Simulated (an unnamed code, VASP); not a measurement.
# Si in two plane-wave programs, part 2 of 2

Wanted: the spread between two codes on one cell, functional and k mesh. Of the first pair: The cell is taken from a series of runs on this material, whose earlier steps may have relaxed, scaled, displaced or heated it; both programs get it as it stands.

VASP 6.6.1 and the unnamed code.

So far. Step 2 (VASP: single point, PBE, pair 1): The run ends at a pressure of -1.27 GPa, with forces up to 0.046 eV/Å.

## 5. The unnamed code: relaxation, PBE

Level of this step: the unnamed code beside VASP: Kohn-Sham DFT, plane waves, PBE (unnamed code).

The two programs are compared at the cell with which this relaxation starts, whose forces are those of its first step.

The structure compared here is the start of the unnamed-code relaxation; VASP solves that cell, so the two are compared at the walk's first step.

File input.yaml:

```yaml
crystal:
  lattice:
    - [9.030263927, 0.0, 0.0]
    - [0.0, 9.030263927, 0.0]
    - [0.0, 0.0, 9.030263927]
  atoms:
    - { symbol: Si, position: [-0.2077833368, 0.4625794856, 0.8641544951] }
    - { symbol: Si, position: [0.1179959476, -0.4656401735, 0.6648633066] }
    - { symbol: Si, position: [0.0570570923, 1.0135278752, 0.8636777666] }
    - { symbol: Si, position: [0.0771700798, 0.2273339521, 0.6803726215] }
    - { symbol: Si, position: [0.2233082563, 0.0046624665, 0.5978165968] }
    - { symbol: Si, position: [1.0045810338, 0.5572734985, -0.7923090009] }
    - { symbol: Si, position: [0.9909535892, 0.2033280057, 0.1774249885] }
    - { symbol: Si, position: [0.4147927011, 0.5833490693, -0.0434786851] }
    - { symbol: Si, position: [0.0892502072, 0.3029403141, 0.9294675042] }
    - { symbol: Si, position: [0.671350198, 0.6063880405, 0.0478635963] }
    - { symbol: Si, position: [0.0515565729, 0.9357720181, 1.1253116165] }
    - { symbol: Si, position: [0.4757757361, 0.9013654301, 0.688087909] }
    - { symbol: Si, position: [1.0153510796, 0.798073888, 0.3349215784] }
    - { symbol: Si, position: [-0.1000344339, 1.4214404102, 0.5215249604] }
    - { symbol: Si, position: [0.3431000847, 1.3935534802, 0.5626687783] }
    - { symbol: Si, position: [0.8259732225, 0.8272462335, 0.7047714665] }
    - { symbol: Si, position: [0.7400171759, 0.8511643142, 1.3290695657] }
    - { symbol: Si, position: [0.0338274009, 0.1467452289, 0.427535575] }
    - { symbol: Si, position: [-0.3013705653, 1.2516250047, 0.5675697864] }
    - { symbol: Si, position: [1.1639666448, 0.386552651, 0.3289470309] }
    - { symbol: Si, position: [0.4987856411, 0.3379187811, 0.7692285069] }
    - { symbol: Si, position: [0.7396178343, 0.5811685491, 0.2961917265] }
    - { symbol: Si, position: [1.0732553463, 0.7886155796, 0.6035495151] }
    - { symbol: Si, position: [0.4568340996, 0.613532923, 0.6794644275] }
    - { symbol: Si, position: [0.7172496461, 0.5813735368, 1.6334203372] }
    - { symbol: Si, position: [0.2256788553, 0.7804286188, -0.0450921757] }
    - { symbol: Si, position: [0.7283199577, 0.2035152175, 0.8728117054] }
    - { symbol: Si, position: [-0.1923710193, 0.81827798, 0.968566077] }
    - { symbol: Si, position: [0.3619643092, 0.2080581542, -0.0528969291] }
    - { symbol: Si, position: [-0.2995313926, 0.9867327335, 0.5552981326] }
    - { symbol: Si, position: [0.4366569485, 0.9420357474, 0.9548393491] }
    - { symbol: Si, position: [0.381546329, 0.3780215613, 0.1421711179] }
    - { symbol: Si, position: [0.7183704507, 0.2238335299, 1.143979219] }
    - { symbol: Si, position: [0.0470171409, 0.5756030171, 0.9385472589] }
    - { symbol: Si, position: [0.6630739254, -0.0273859072, 0.1032553188] }
    - { symbol: Si, position: [0.5959024584, 0.3621996278, 0.3404156781] }
kpoints:
  mp_grid: { grid: [2, 2, 2] }
scf:
  occupations: { method: fermi_dirac, width: 0.03 }
  n_extra_bands: 26
hamiltonian:
  xc: pbe
  pseudopotentials: { kind: paw, paw: { folder: soft_1 } }
output:
  forces: true
relax:
  f_tol: 0.05
  max_steps: 60
```

Launch:

```bash
> dft run input.yaml --threads 8 --pin off --max-ram 23552MiB --backend cpu --events-out ev --progress --plain --runs-dir out
```

Numbers of over 12 decimals in the logs are rounded to 6 here.

What it wrote:

```text
[...]
Crystal: 36 atoms, lattice volume = 736.379 Å³
Basis set: ecut = 420 eV, 14363 PW (Γ), exchange–correlation on 128×128×128 points (8 copies of the dense FFT grid, shifted against one another)
Bands: 98, of which v1, the nominal top of the filled ones, is band 72 counted from 1 (71 counted from 0)
Symmetry: 1 space group operations
[...]
k-points: 8
[...]
- { symbol: Si, position: [0.244705, -0.019208, 0.577564] }
    - { symbol: Si, position: [0.962860, 0.496079, -0.698617] }
    - { symbol: Si, position: [1.004460, 0.147551, 0.176101] }
    - { symbol: Si, position: [0.414558, 0.614820, -0.022424] }
[...]
- { symbol: Si, position: [0.748329, 0.205026, 1.131326] }
    - { symbol: Si, position: [0.064243, 0.507355, 0.958201] }
    - { symbol: Si, position: [0.644285, -0.031114, 0.123479] }
    - { symbol: Si, position: [0.583310, 0.340169, 0.282820] }
[key lines of the parts left out:]
SCF converged after 8 iterations
Free energy (F): -22876.452990 eV
Fermi energy:    6.138814 eV
```

Elapsed: 1.8 min, on 8 threads of Arm Neoverse V1, shared host; peak memory 2.9 GiB.

## 6. VASP: single point, PBE, start cell, pair 2

The same cell, functional, mesh and smearing now go to VASP, with its own data sets.

File INCAR:

```
SYSTEM = Si
PREC = Accurate
ENCUT = 400
EDIFF = 1E-06
NELM = 120
ISMEAR = -1
SIGMA = 0.03
LREAL = Auto
ALGO = Normal
GGA = PE
NBANDS = 100
LORBIT = 11
LWAVE = .FALSE.
LCHARG = .FALSE.
ISIF = 2
LASPH = .TRUE.
GGA_COMPAT = .FALSE.
KPAR = 4
```

File POSCAR:

```
Si
1.0
    9.0302639270      0.0000000000      0.0000000000
    0.0000000000      9.0302639270      0.0000000000
    0.0000000000      0.0000000000      9.0302639270
Si
36
Direct
    0.7922167043      0.4625795031      0.8641544769
    0.1179959975      0.5343597890      0.6648632918
    0.0570571363      0.0135278519      0.8636777466
    0.0771700590      0.2273339978      0.6803725838
    0.2233082019      0.0046624329      0.5978166357
    0.0045810481      0.5572735239      0.2076910423
    0.9909535394      0.2033280550      0.1774249361
    0.4147927492      0.5833490629      0.9565213151
    0.0892502153      0.3029403152      0.9294675181
    0.6713501454      0.6063880352      0.0478636066
    0.0515565219      0.9357719850      0.1253116279
    0.4757756844      0.9013654602      0.6880878621
    0.0153510544      0.7980739055      0.3349215510
    0.8999656037      0.4214404035      0.5215249563
    0.3431000495      0.3935535109      0.5626688257
    0.8259732008      0.8272462533      0.7047714277
    0.7400171306      0.8511642696      0.3290695706
    0.0338273612      0.1467452126      0.4275355661
    0.6986294064      0.2516249903      0.5675697899
    0.1639666443      0.3865526000      0.3289470855
    0.4987856431      0.3379188055      0.7692284585
    0.7396178067      0.5811685065      0.2961916752
    0.0732553421      0.7886155995      0.6035494692
    0.4568340453      0.6135328984      0.6794644154
    0.7172496897      0.5813734839      0.6334203650
    0.2256788967      0.7804285741      0.9549078517
    0.7283199088      0.2035152034      0.8728116989
    0.8076289891      0.8182779662      0.9685660431
    0.3619642822      0.2080581493      0.9471030964
    0.7004685553      0.9867327325      0.5552981663
    0.4366568942      0.9420357000      0.9548393125
    0.3815463233      0.3780215094      0.1421711492
    0.7183704765      0.2238335464      0.1439791886
    0.0470171197      0.5756029992      0.9385472084
    0.6630739753      0.9726140895      0.1032553431
    0.5959024059      0.3621996020      0.3404156318
```

File KPOINTS:

```
Automatic mesh
0
Gamma
2 2 2
0 0 0
```

Potentials, in the order of the species: Si (PBE family, release 64).

Launch:

```bash
> mpirun -np 4 vasp_std
```

What it wrote:

```text
[... set-up lines as in an earlier step ...]
 entering main loop
       N       E                     dE             d eps       ncg     rms          rms(c)
DAV:   1     0.298405902239E+03    0.29841E+03   -0.46350E+04  1600   0.964E+02
DAV:   2    -0.148477225439E+03   -0.44688E+03   -0.42090E+03  1904   0.159E+02
DAV:   3    -0.179663423018E+03   -0.31186E+02   -0.29741E+02  2040   0.365E+01
DAV:   4    -0.180748299548E+03   -0.10849E+01   -0.10717E+01  2184   0.784E+00
[...]
DAV:  15    -0.178155038588E+03   -0.93988E-05   -0.85082E-06  1776   0.736E-03    0.254E-03
DAV:  16    -0.178155039807E+03   -0.12189E-05   -0.10192E-06  1408   0.284E-03    0.114E-03
DAV:  17    -0.178155039980E+03   -0.17284E-06   -0.22135E-07  1088   0.155E-03
   1 F= -.17815504E+03 E0= -.17813526E+03  d E =-.395673E-01
```

OUTCAR, selected parts (step 6):

```text
  Total      -21.8334741    -15.5436853    -11.7085703      0.7907432     -2.5465465     -0.7137731
  in kB      -47.5042095    -33.8191935    -25.4749370      1.7204606     -5.5406519     -1.5529928
  external PRESSURE =     -35.5994467 kB  Pullay stress =       0.0000000 kB

 POSITION                                       TOTAL-FORCE (eV/Angst)
 -----------------------------------------------------------------------------------
      7.15393      4.17722      7.80354         0.143272      0.353913      0.006203
      1.06553      4.82541      6.00389        -0.113678     -0.415161      0.176215
      0.51524      0.12216      7.79924         0.253033     -0.075750     -0.412778
      0.69687      2.05289      6.14394         0.418299      0.002789     -0.115288
      2.01653      0.04210      5.39844         0.250582      0.057404      0.375763
      0.04137      5.03233      1.87550        -0.416392      0.360851      0.584393
      8.94857      1.83611      1.60219        -0.335579     -0.272585     -1.373566
      3.74569      5.26780      8.63764         0.681422     -0.343245      0.512809
      0.80595      2.73563      8.39334         0.492309     -0.200997      0.767325
      6.06247      5.47584      0.43222        -0.408001     -0.030446     -0.899352
      0.46557      8.45027      1.13160        -0.180492     -0.017321     -0.840489
      4.29638      8.13957      6.21361        -0.633268      0.093963     -0.164289
      0.13862      7.20682      3.02443        -0.903223     -0.597944      0.523685
      8.12693      3.80572      4.70951         0.513542      0.001944      0.070308
[...]
-----------------------------------------------------------------------------------
    total drift:                               -0.000362      0.003452      0.007471

  FREE ENERGIE OF THE ION-ELECTRON SYSTEM (eV)
  ---------------------------------------------------
  free  energy   TOTEN  =      -178.1550399798 eV

  energy  without entropy=     -178.1154727182  energy(sigma->0) =     -178.13525635

[... 1 part as in an earlier step ...]

[... 2 further parts left out ...]
[key lines of the parts left out:]
E-fermi :   5.7579
```

The run ends at a pressure of -3.56 GPa, with forces up to 1.4 eV/Å.

## 7. Comparison

What differs besides the data sets and the points named for the pairs above, as far as they apply: the cutoff is 420 eV in the unnamed code and 400 eV in VASP (PREC = Accurate, projectors in real space). Total energies have different zeros and are not compared.

Forces on 9 of the 36 atoms, those with the largest forces and the largest differences (eV/Å; atoms numbered as in POSCAR):

| atom | unnamed code x, y, z | VASP x, y, z |
| --- | --- | --- |
| Si7 | -0.336, -0.271, -1.378 | -0.336, -0.273, -1.374 |
| Si11 | -0.177, -0.014, -0.846 | -0.180, -0.017, -0.840 |
| Si13 | -0.901, -0.599, 0.529 | -0.903, -0.598, 0.524 |
| Si15 | -0.922, 0.576, -0.504 | -0.919, 0.578, -0.499 |
| Si16 | 0.838, -0.766, 0.271 | 0.839, -0.763, 0.269 |
| Si20 | 0.295, -0.529, -0.145 | 0.290, -0.528, -0.150 |
| Si25 | 0.380, 0.706, 0.795 | 0.380, 0.708, 0.796 |
| Si28 | 1.392, 0.116, -0.293 | 1.387, 0.119, -0.293 |
| Si34 | -0.474, -0.890, -0.420 | -0.472, -0.889, -0.420 |

The forces differ by 2.5 meV/Å r.m.s., which is 0.5 % of the r.m.s. force of 0.496 eV/Å (both taken over all components).

## 8. The unnamed code: relaxation, PBE

This run makes the geometry at which the two programs are then compared.

The structure compared here is the end of the unnamed-code relaxation.

This is the run of step 5 again, met here at its other cell.

## 9. VASP: single point, PBE, relaxed atoms in a fixed cell, pair 3

The same cell, functional, mesh and smearing now go to VASP, with its own data sets.

INCAR is that of step 6.

File POSCAR:

```
Si
1.0
    9.0302639270      0.0000000000      0.0000000000
    0.0000000000      9.0302639270      0.0000000000
    0.0000000000      0.0000000000      9.0302639270
Si
36
Direct
    0.8134424849      0.4907631370      0.8800965025
    0.1385406921      0.5741905784      0.7132894081
    0.1088231664      0.9769855990      0.8009432163
    0.0615253319      0.3141547735      0.6553123252
    0.2447052186      0.9807915836      0.5775642136
    0.9628598988      0.4960789313      0.3013829168
    0.0044597728      0.1475514279      0.1761008525
    0.4145584344      0.6148196070      0.9775757519
    0.0889030972      0.2330589060      0.9135385900
    0.6712578013      0.6395930278      0.0314562371
    0.0342826344      0.8841874221      0.1303797863
    0.4635254973      0.8942504649      0.6989486808
    0.9543800236      0.7573693842      0.3410969215
    0.8518685324      0.4145612911      0.5315112793
    0.3156406700      0.4444926307      0.5694011404
    0.8523460511      0.8604842536      0.7198860490
    0.6934062215      0.8260281635      0.3468294609
    0.1227410250      0.1723676655      0.4280554727
    0.6467152955      0.2398016629      0.5215307226
    0.2138811593      0.3975691924      0.3257537892
    0.5059239326      0.3270962239      0.7275270387
    0.7021547193      0.5713553239      0.2763485027
    0.0659757080      0.7850615141      0.5757249145
    0.4739229486      0.6172538878      0.7150681843
    0.7424704718      0.6155660004      0.6645323266
    0.2357172735      0.8156413700      0.9797709290
    0.7457642058      0.2408754300      0.8689974852
    0.8216461090      0.8468806991      0.9811676391
    0.3547934247      0.2188459850      0.9184872536
    0.6747211988      0.9765695710      0.5661627313
    0.4410958502      0.9772763831      0.9540730054
    0.3769932348      0.3902528289      0.1196722832
    0.7483287135      0.2050258900      0.1313256765
    0.0642425786      0.5073551403      0.9582009033
    0.6442853667      0.9688863407      0.1234787267
    0.5833104728      0.3401685523      0.2828198054
```

KPOINTS is that of step 6.

Launch:

```bash
> mpirun -np 4 vasp_std
```

What it wrote:

```text
[... set-up lines as in an earlier step ...]
 entering main loop
       N       E                     dE             d eps       ncg     rms          rms(c)
DAV:   1     0.306720053806E+03    0.30672E+03   -0.46545E+04  1600   0.965E+02
DAV:   2    -0.153153594558E+03   -0.45987E+03   -0.43149E+03  1896   0.161E+02
DAV:   3    -0.184749226442E+03   -0.31596E+02   -0.30528E+02  2032   0.373E+01
DAV:   4    -0.185738227332E+03   -0.98900E+00   -0.97805E+00  2128   0.770E+00
[...]
DAV:  15    -0.182504041308E+03   -0.92464E-05   -0.85448E-06  1720   0.704E-03    0.326E-03
DAV:  16    -0.182504043258E+03   -0.19495E-05   -0.17252E-06  1624   0.310E-03    0.183E-03
DAV:  17    -0.182504043539E+03   -0.28159E-06   -0.26902E-07  1136   0.149E-03
   1 F= -.18250404E+03 E0= -.18248875E+03  d E =-.305851E-01
```

From OUTCAR (step 9):

```text
  Total       -3.6035108     -3.9652162    -10.0815028      2.1448746      5.6927405     -1.7231586
  in kB       -7.8403434     -8.6273244    -21.9348429      4.6667136     12.3859875     -3.7491645
  external PRESSURE =     -12.8008369 kB  Pullay stress =       0.0000000 kB

 POSITION                                       TOTAL-FORCE (eV/Angst)
 -----------------------------------------------------------------------------------
      7.34560      4.43172      7.94750         0.005694      0.000048     -0.010081
      1.25106      5.18509      6.44119        -0.031257     -0.010930     -0.001080
      0.98270      8.82244      7.23273         0.002922     -0.000794      0.011956
      0.55559      2.83690      5.91764         0.007141      0.013329     -0.009410
      2.20975      8.85681      5.21556         0.022653     -0.015820      0.011838
      8.69488      4.47972      2.72157         0.004698     -0.004447     -0.012174
      0.04027      1.33243      1.59024        -0.004285     -0.010093      0.012876
      3.74357      5.55198      8.82777        -0.009702     -0.010750     -0.019240
      0.80282      2.10458      8.24949         0.017953      0.000322      0.003679
      6.06164      5.77569      0.28406         0.004786      0.021084     -0.000116
      0.30958      7.98445      1.17736         0.001637      0.010948      0.003454
      4.18576      8.07532      6.31169        -0.004446     -0.012177     -0.016353
      8.61830      6.83925      3.08020        -0.003099      0.009537      0.010067
      7.69260      3.74360      4.79969         0.025801     -0.012457      0.006761
[...]
-----------------------------------------------------------------------------------
    total drift:                                0.004953      0.006516     -0.002238

  FREE ENERGIE OF THE ION-ELECTRON SYSTEM (eV)
  ---------------------------------------------------
  free  energy   TOTEN  =      -182.5040435393 eV

  energy  without entropy=     -182.4734584622  energy(sigma->0) =     -182.48875100

[... 2 parts as in an earlier step ...]

[... 1 further part left out ...]
[key lines of the parts left out:]
E-fermi :   5.7548
```

The run ends at a pressure of -1.28 GPa, with forces up to 0.042 eV/Å.

## 10. Comparison

The largest component of a force difference here is 6 meV/Å.

## 11. Results

```json
{"difference in pressure (single point, PBE, pair 1)": "0.054 GPa", "r.m.s. force difference (single point, PBE, start cell, pair 2)": "0.50 % of the r.m.s. force", "r.m.s. force difference (single point, PBE, relaxed atoms in a fixed cell, pair 3)": "2.2 meV/Å"}
```

**Reading.** The r.m.s. force difference is 2.2 meV/Å (single point, PBE, relaxed atoms in a fixed cell, pair 3), within the 12 meV/Å picked in this series as the mark of a large difference. Pairs 1 and 3 hold one cell, so they aren't independent. How closely two codes agree says nothing of how well the functional describes the real material.

[Lines on the potential files, build, host, timing and source positions are cut from VASP's logs without a mark.]

[Logs are printed without paths, hosts, clocks, repeated set-up lines and the standing remarks that a program may print on its own settings, such as how far it seeks lower states.]

[Hosts, paths, dates, database ids (printed as entryN), source tags and the programs' standing remarks are cut or masked in the printed files.]

[VASP runs that did not converge can be left out without a line of their own.]
